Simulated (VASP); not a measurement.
Here is the system:

```xyz
14
Lattice="2.4923 0.0000 0.0000 0.0000 4.0283 0.0000 0.0000 0.0000 30.0026" Properties=species:S:1:pos:R:3 pbc="T T T"
Co     1.2461     2.0141     8.8859
Co     0.0000     0.0000     8.1665
Co     0.0000     2.0141    11.0443
Co     1.2461     0.0000    10.3248
Co     1.2461     2.0141    13.2027
Co     0.0000     0.0000    12.4832
Co     0.0000     2.0141    15.3610
Co     1.2461     0.0000    14.6416
Co     1.2461     2.0141    17.5194
Co     0.0000     0.0000    16.7999
Co     0.0000     2.0141    19.6778
Co     1.2461     0.0000    18.9583
Co     1.2461     2.0141    21.8361
Co     0.0000     0.0000    21.1167
```
Starting moments (μB, in the order of the record's atoms Co Co Co Co Co Co Co Co Co Co Co Co Co Co): 1.8 1.8 1.8 1.8 1.8 1.8 1.8 1.8 1.8 1.8 1.8 1.8 1.8 1.8.

All values below come from PBE GGA, VASP's PBE PAW potentials (set 64) (plane waves; VASP). Run with PREC = Normal, EDIFF = 1E-5, 400 eV cut-off, 11×7×1 Γ-centred mesh, first-order Methfessel-Paxton smearing of 0.10 eV, potentials Co.

**Question.** The ions are relaxed. Which structure does the run end with?

**Answer.** 
```xyz
14
Lattice="2.4923 0.0000 0.0000 0.0000 4.0283 0.0000 0.0000 0.0000 30.0026" Properties=species:S:1:pos:R:3 pbc="T T T"
Co     1.2461     2.0141     8.8608
Co     0.0000     0.0000     8.2350
Co     0.0000     2.0141    11.0294
Co     1.2461     0.0000    10.3117
Co     1.2461     2.0141    13.1979
Co     0.0000     0.0000    12.4803
Co     0.0000     2.0141    15.3649
Co     1.2461     0.0000    14.6377
Co     1.2461     2.0141    17.5222
Co     0.0000     0.0000    16.8047
Co     0.0000     2.0141    19.6909
Co     1.2461     0.0000    18.9732
Co     1.2461     2.0141    21.7676
Co     0.0000     0.0000    21.1417
``` The cell ends with 23.06 μB, on the sites 1.69 1.80 1.65 1.64 1.62 1.61 1.62 1.62 1.61 1.62 1.64 1.65 1.80 1.69 μB.

**Question.** How much energy does the relaxation gain?

**Answer.** The energy (σ→0) changes by -3.1 meV/atom, in 6 ionic steps.

The cell is a thin slab with vacuum, built from Co (hcp): (100) face.
